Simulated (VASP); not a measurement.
Write the native input for VASP 6.6.1 that does the following.

```yaml
Task: relaxation of cell and atoms
Functional: PBEsol
Potentials_or_basis: VASP PAW PBE potentials, release 64 (Na_pv, Te, Rh_pv)
Cutoff: 600 eV
k_mesh: 8 × 8 × 5
Occupations: methfessel-paxton, width 0.1 eV
Spin: no spin polarisation
Further_INCAR_settings: ALGO = Normal; EDIFF = 1e-06; IBRION = 2; EDIFFG = -0.01; NSW = 40; ISIF = 3
```

The structure of NaTeRh lies in POSCAR:

```
NaTeRh
1.0
    3.6453723400      0.0000000000      0.0000000000
   -1.8226861700      3.1569850600      0.0000000000
    0.0000000000      0.0000000000      5.0541131300
Na Te Rh
1 1 1
Direct
    0.3333333300      0.6666666700      0.2378226800
    0.0000000000      0.0000000000      0.0128676500
    0.6666666700      0.3333333300      0.7493096600
```

The cell was built by a generator and needn't be a form met in nature.

The input as run:

INCAR

```
PREC     = Accurate       # precision mode
ENCUT    = 600            # plane-wave cutoff, eV
EDIFF    = 1E-6           # SCF threshold, eV
ISMEAR   = 1              # smearing method
SIGMA    = 0.1            # smearing width, eV
LREAL    = F              # projectors in reciprocal space
LASPH    = T              # aspherical terms in the spheres
NELM     = 80             # most SCF steps
ALGO     = Normal         # electronic algorithm
ISIF     = 3              # what is computed and relaxed
LWAVE    = F              # write WAVECAR
LCHARG   = F              # write CHGCAR
GGA      = PS             # functional
IBRION   = 2              # ionic algorithm
NSW      = 40             # ionic steps
EDIFFG   = -0.01          # ionic threshold
```

KPOINTS

```
Automatic mesh
0
Gamma
  8 8 5
```

Potentials or basis: VASP PAW PBE potentials, release 64 (Na_pv, Te, Rh_pv).

The run is started by

```console
$ cat potpaw_PBE.64/Na_pv/POTCAR potpaw_PBE.64/Te/POTCAR potpaw_PBE.64/Rh_pv/POTCAR > POTCAR
$ mpirun -np 1 vasp_std > vasp.out
```

Results of the run:

* Relaxed volume: 23.25 Å³/atom
* Relaxed cell: a = 4.351 Å, b = 4.351 Å, c = 4.255 Å, α = 90.00°, β = 90.00°, γ = 120.00°
* Space group after relaxing (to 0.05 Å): P-6m2 (No. 187)
* Energy gained by relaxing: 998.1 meV/atom
* Ionic steps: 40
* Pressure after relaxing: 0.0 GPa
* Largest force after relaxing: 0.007 eV/Å
* Band gap on the k mesh: none (metal or under the smearing width)

Caveat: the volume moved by over 15 % at a fixed basis, so the end points are rough; the PAW data sets were made with another functional, which shifts forces and pressure a little.

Wall time 19 min on 1 thread of Intel(R) Xeon(R) Platinum 8559C (Emerald Rapids), with other jobs on the host, peak memory 0.22 GiB.
